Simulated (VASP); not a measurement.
Calculation: PBE GGA, VASP's PBE PAW potentials (set 64) (plane waves; VASP).

A VASP calculation is set up with these files.

INCAR:
```
SYSTEM  =  La
PREC  =  Accurate; ENCUT  =  400; LREAL  =  .FALSE.
LASPH  =  .TRUE.; ICHARG  =  11
EDIFF  =  1E-7; NELM  =  100; ALGO  =  Normal
LMAXMIX  =  6
ISMEAR  =  0; SIGMA  =  0.05
GGA  =  PE
LWAVE  =  .FALSE.; LCHARG  =  .FALSE.; LORBIT  =  11
```

### POSCAR
```
La
1
    1.8872050887    -3.2687353263     0.0000000000
    1.8872050887     3.2687353263     0.0000000000
    0.0000000000     0.0000000000    12.0642740823
La
4
Direct
  1.0000000000   0.0000000000   0.5000000000
  1.0000000000   0.0000000000   0.0000000000
  0.3333330000   0.6666670000   0.2500000000
  0.6666670000   0.3333330000   0.7500000000
```

File KPOINTS:
```
k-points along high-symmetry lines
10
Line-mode
Reciprocal
  0.000000   0.000000   0.000000 ! GAMMA
 -0.000000   0.500000   0.000000 ! M

 -0.000000   0.500000   0.000000 ! M
 -0.333333   0.666667   0.000000 ! K

 -0.333333   0.666667   0.000000 ! K
  0.000000   0.000000   0.000000 ! GAMMA

  0.000000   0.000000   0.000000 ! GAMMA
  0.000000   0.000000   0.500000 ! A

  0.000000   0.000000   0.500000 ! A
 -0.000000   0.500000   0.500000 ! L

 -0.000000   0.500000   0.500000 ! L
 -0.333333   0.666667   0.500000 ! H

 -0.333333   0.666667   0.500000 ! H
  0.000000   0.000000   0.500000 ! A

 -0.000000   0.500000   0.500000 ! L
 -0.000000   0.500000   0.000000 ! M

 -0.333333   0.666667   0.500000 ! H
 -0.333333   0.666667   0.000000 ! K
```

POTCAR, in this order: La (PBE.64 set). Program: vasp_std. Read from the step before: CHGCAR.

Output of the run:

**OSZICAR**
```
       N       E                     dE             d eps       ncg     rms          rms(c)
DAV:   1     0.539549236967E+03    0.53955E+03   -0.12858E+04  4720   0.186E+03
DAV:   2     0.995533978781E+02   -0.44000E+03   -0.43519E+03  7080   0.435E+02
DAV:   3    -0.532053663955E+01   -0.10487E+03   -0.10390E+03  8410   0.261E+02
DAV:   4    -0.181276158019E+02   -0.12807E+02   -0.12529E+02  8672   0.881E+01
DAV:   5    -0.199116289791E+02   -0.17840E+01   -0.17108E+01  9264   0.302E+01
DAV:   6    -0.201566522698E+02   -0.24502E+00   -0.23851E+00  9000   0.103E+01
DAV:   7    -0.201908601460E+02   -0.34208E-01   -0.33562E-01  9192   0.335E+00
DAV:   8    -0.201967643341E+02   -0.59042E-02   -0.58249E-02  9104   0.117E+00
DAV:   9    -0.201978971144E+02   -0.11328E-02   -0.11171E-02  9112   0.403E-01
DAV:  10    -0.201981315551E+02   -0.23444E-03   -0.23219E-03  9128   0.154E-01
DAV:  11    -0.201981793980E+02   -0.47843E-04   -0.47447E-04  7472   0.572E-02
DAV:  12    -0.201981891972E+02   -0.97991E-05   -0.97527E-05  7080   0.235E-02
DAV:  13    -0.201981912289E+02   -0.20317E-05   -0.20247E-05  6488   0.971E-03
DAV:  14    -0.201981916537E+02   -0.42486E-06   -0.42432E-06  4984   0.483E-03
DAV:  15    -0.201981917431E+02   -0.89419E-07   -0.89276E-07  4864   0.325E-03
   1 F= -.20198192E+02 E0= -.20194513E+02  d E =-.735735E-02
```

**OUTCAR**
```
 val. band max:        7.9344857436   @ k =  -0.2963   0.6481   0.0000

 cond. band min:       7.9554789815   @ k =  -0.3333   0.6667   0.2778



 k-point     1 :       0.0000    0.0000    0.0000
  band No.  band energies     occupation
      1     -25.0322      2.00000
      2     -24.9293      2.00000
      3     -24.9280      2.00000
      4     -24.8217      2.00000
      5      -9.4314      2.00000
      6      -8.7649      2.00000
      7      -8.7613      2.00000
      8      -8.2383      2.00000
      9      -8.2383      2.00000
     10      -8.1456      2.00000
     11      -8.1456      2.00000
     12      -8.1378      2.00000
     13      -8.1378      2.00000
     14      -8.0423      2.00000
     15      -8.0423      2.00000
     16      -8.0035      2.00000
     17       4.6677      2.00000
     18       5.9896      2.00000
     19       5.9963      2.00000
     20       6.1029      2.00000
     21       8.3577      0.00000
     22       8.4910      0.00000
     23       9.1014      0.00000
     24       9.1454      0.00000
     25       9.1508      0.00000
     26       9.2318      0.00000

 k-point     2 :       0.0000    0.0556    0.0000
  band No.  band energies     occupation
      1     -25.0273      2.00000
      2     -24.9257      2.00000
      3     -24.9244      2.00000
      4     -24.8194      2.00000
      5      -9.4185      2.00000
      6      -8.7694      2.00000
      7      -8.7657      2.00000
      8      -8.2707      2.00000
      9      -8.2488      2.00000
     10      -8.1681      2.00000
     11      -8.1608      2.00000
     12      -8.1529      2.00000
     13      -8.1450      2.00000
     14      -8.0759      2.00000
     15      -8.0461      2.00000
     16      -8.0092      2.00000
     17       4.7497      2.00000
     18       6.0657      2.00000
     19       6.0717      2.00000
     20       6.1797      2.00000
     21       8.2477      0.00000
     22       8.4267      0.00000
     23       8.8194      0.00000
...
```

The density is held fixed in this step, so its total energy and stress have no physical meaning. La is a metal: the "val. band max" and "cond. band min" are only the highest filled and lowest empty levels at the k-points sampled along the path, not the edges of a band gap.

The compound is La in the dhcp structure. It was relaxed first.
